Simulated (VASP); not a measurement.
Elastic constants (GPa) of a crystal from PBE GGA, VASP's PBE PAW potentials (set 64) in VASP:

```csv
,xx,yy,zz,yz,xz,xy
xx,32.4,12.6,2.1,0.0,0.0,0.0
yy,12.6,32.4,2.1,0.0,0.0,0.0
zz,2.1,2.1,5.5,0.0,0.0,0.0
yz,0.0,0.0,0.0,1.1,0.0,0.0
xz,0.0,0.0,0.0,0.0,1.1,0.0
xy,0.0,0.0,0.0,0.0,0.0,9.9
```

Tensors are in the Cartesian frame of the cell as typed. Without a dispersion term in the relaxation, distances and binding between the weakly bound layers, chains or molecules are unreliable, and so is what depends on them.

### Question
Work out the Voigt, Reuss and Hill moduli, Young's modulus and Poisson's ratio.

### Answer
All eigenvalues are positive (smallest 1.1 GPa), so the crystal is stable. K_V = (C11+C22+C33+2(C12+C13+C23))/9 = (70.3 + 2×16.8)/9 = 11.5 GPa; G_V = (70.3 − 16.8 + 3×12.1)/15 = 6.0 GPa. From the compliances, K_R = 5.0 GPa and G_R = 2.2 GPa. Hill: K = 8.3 GPa, G = 4.1 GPa, E = 9KG/(3K+G) = 10.5 GPa, ν = (3K−2G)/(2(3K+G)) = 0.289. K/G = 2.03, above Pugh's 1.75; universal anisotropy A^U = 10.13.

### Question
With a density of 5.05 g/cm³, what are the mean sound speeds?

### Answer
v_l = √((K+4G/3)/ρ) = 1.65 km/s and v_t = √(G/ρ) = 0.90 km/s. The crystal is CdI$_{2}$ (1T layered), trigonal.

The compound is CdI2 in the 1T layered structure. It was relaxed first, which changed the volume by +13 %.
